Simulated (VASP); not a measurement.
## KSi2: relaxation of cell and atoms with PBE

Crystal: KSi2.

```
K Si
1.0
     3.58301    0.00000    0.00000
     0.00000    3.58301    0.00000
     0.00000    0.00000    4.39184
K Si
1 2
Direct
  0.50000 0.50000 0.50000
  0.00000 0.50000 0.00000
  0.50000 0.00000 0.00000
```

The cell was built by a generator and needn't be a form met in nature.

* Program: VASP 6.6.1
* Task: relaxation of cell and atoms
* Functional: PBE
* Potentials or basis: VASP PAW PBE potentials, release 64 (K_sv, Si)
* Cutoff: 600 eV
* k mesh: 6 × 6 × 4
* Occupations: gaussian, width 0.1 eV
* Spin: no spin polarisation
* Dipole correction: no
* Further INCAR settings: ALGO = Normal; EDIFF = 1e-07; IBRION = 2; EDIFFG = -0.04; NSW = 90; ISIF = 3

The relaxed volume is 24.98 Å³/atom. The relaxed cell is a = 3.549 Å, b = 3.549 Å, c = 5.949 Å, α = 90.00°, β = 90.00°, γ = 90.00° and the space group after relaxing (to 0.05 Å) is P4/mmm (No. 123). The energy gained by relaxing is 738.9 meV/atom and the ionic steps are 10. The pressure after relaxing is 0.0 GPa and the band gap on the k mesh is none (metal or under the smearing width).

The path:
| step | energy change (eV) | largest force (eV/Å) | pressure (GPa) | volume (Å³) |
| --- | --- | --- | --- | --- |
| 1 | 0.0000 | 0.0000 | 19.72 | 56.38 |
| 2 | -1.9703 | 0.0000 | -1.60 | 76.53 |
| 3 | -2.0050 | 0.0000 | -2.86 | 79.62 |
| 4 | -1.9680 | 0.0000 | -4.67 | 85.95 |
| 5 | -2.0071 | 0.0000 | -3.57 | 81.72 |
| 6 | -2.2132 | 0.0000 | -0.73 | 76.55 |
| 7 | -2.2139 | 0.0000 | -0.55 | 76.28 |
| 8 | -2.2139 | 0.0000 | -0.49 | 76.17 |
| 9 | -2.2166 | 0.0000 | -0.14 | 75.29 |
| 10 | -2.2168 | 0.0000 | 0.00 | 74.93 |

Final structure:
```
K Si
1.0
     3.54915    0.00000    0.00000
     0.00000    3.54915    0.00000
     0.00000    0.00000    5.94882
K Si
1 2
Cartesian
  1.7746 1.7746 2.9744
  0.0000 1.7746 0.0000
  1.7746 0.0000 0.0000
```

Levels at points of the mesh, in eV from the Fermi level:
```
           k point  band 4  band 5  band 6  band 7  band 8  band 9  band 10  band 11  band 12
(0.00, 0.00, 0.00)  -14.82  -11.08   -3.20   -1.08   -1.08   -0.17    -0.14     2.92     4.33
(0.50, 0.00, 0.00)  -14.78   -8.31   -8.19   -1.36   -0.54    1.49     1.52     2.37     3.02
(0.50, 0.50, 0.00)  -14.74   -6.01   -6.01   -4.95   -4.79    0.11     0.11     2.37     3.62
(0.00, 0.00, 0.50)  -14.82  -10.88   -4.10   -1.14   -1.14    0.00     1.85     2.86     3.09
(0.50, 0.00, 0.50)  -14.78   -8.25   -8.15   -1.40   -1.15    1.38     1.56     3.09     3.79
(0.50, 0.50, 0.50)  -14.75   -6.09   -6.09   -4.77   -4.75    0.59     0.59     1.23     2.80
```

Run time: 110 s on 1 thread of AMD EPYC 9R45 (Zen 5), on a shared host, peak memory 0.16 GiB.

Caveat: the volume moved by over 15 % at a fixed basis, so the end points are rough.
